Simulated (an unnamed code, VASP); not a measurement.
AsC: VASP beside the unnamed code

File POSCAR:

```
AsC
1.0
    0.0000000000      2.3992690000      2.3992690000
    2.3992690000      0.0000000000      2.3992690000
    2.3992690000      2.3992690000      0.0000000000
C As
1 1
Direct
    0.0000000000      0.0000000000      0.0000000000
    0.5000000000      0.5000000000      0.5000000000
```

File INCAR.step1:

```
SYSTEM = AsC
PREC = Accurate ; ENCUT = 600
ISMEAR = -1 ; SIGMA = 0.1
LREAL = .False. ; LASPH = .True.
NELM = 80 ; GGA = PE
ALGO = Normal ; EDIFF = 1E-4
LWAVE = .True. ; LCHARG = .False.
```

File INCAR.step2:

```
SYSTEM = AsC
PREC = Accurate ; ENCUT = 600
EDIFF = 1E-6 ; ISMEAR = -1
SIGMA = 0.1 ; LREAL = .False.
LASPH = .True. ; NELM = 80
ALGO = Normal ; ISIF = 3
LWAVE = .False. ; LCHARG = .False.
METAGGA = R2SCAN ; LMIXTAU = .True.
IBRION = 2 ; NSW = 60
EDIFFG = -0.01 ; ISTART = 1
```

The input KPOINTS:

```
Automatic mesh
0
Gamma
  6 6 6
  0 0 0
```

Input for the unnamed code:

```yaml
crystal:
  lattice:
    - [0.0, 2.399269, 2.399269]
    - [2.399269, 0.0, 2.399269]
    - [2.399269, 2.399269, 0.0]
  atoms:
    - { symbol: C, position: [0.0, 0.0, 0.0] }
    - { symbol: As, position: [0.5, 0.5, 0.5] }
  symmetry: { tolerance: 0.0003 }
kpoints:
  mp_grid: { grid: [6, 6, 6], shift: [0, 0, 0] }
magnetization:
  spin_polarized: false
scf:
  occupations: { method: fermi_dirac }
  n_extra_bands: 8
hamiltonian:
  pseudopotentials: { kind: paw }
  xc: r2scan
basis:
  ecutwfc: 500
output:
  forces: true
  stress: true
  eigenvalues: true
relax:
  max_steps: 40
  cell: {}
```

The cell was built by a generator and needn't be a form met in nature.

Alike in both runs: task relaxation of cell and atoms; functional r2SCAN; k mesh 6 × 6 × 6; no spin polarisation.

```csv
,VASP,unnamed code
version,VASP 6.6.1,unnamed code
potentials or method,"VASP PAW PBE potentials, release 64 (C, As)",PAW plane waves
plane-wave cutoff (eV),600,500
occupations,"fermi-dirac, width 0.1 eV",fermi-dirac
valence electrons in the cell,9,19
```

```csv
,VASP,unnamed code,unnamed code less VASP
"gap on the k mesh at the Fermi level, each at its own relaxed structure (eV)",none,none,-
relaxed volume (Å³/atom),11.00,11.00,0.000
relaxed cell length with the largest relative difference (Å),3.145,3.145,0.0000
energy change over the relaxation (meV/atom),-246,-244,+2.3
```

A gap of «none» marks a metal or a gap that the smearing closes. The two sets of potentials don't hold the same shells in valence.

Caveats: the k mesh is coarse (spacing up to 0.38 Å⁻¹), so the values aren't converged; the volume moved by over 15 %; the PAW data sets were made with another functional, which shifts forces and pressure a little (VASP).

Time and hardware:

- unnamed code: 12 s of wall time on 1 thread of an Arm Neoverse V1, started by `dft run input.yaml --threads 1 --pin off --max-ram 2560MiB --backend cpu --events-out ev --progress --plain --runs-dir out`.

Each time is that of a single run on a shared host, so it is rough. The unnamed code's time covers its whole relaxation, of 7 steps. The unnamed code was a development build. These times show the scale of the cost.
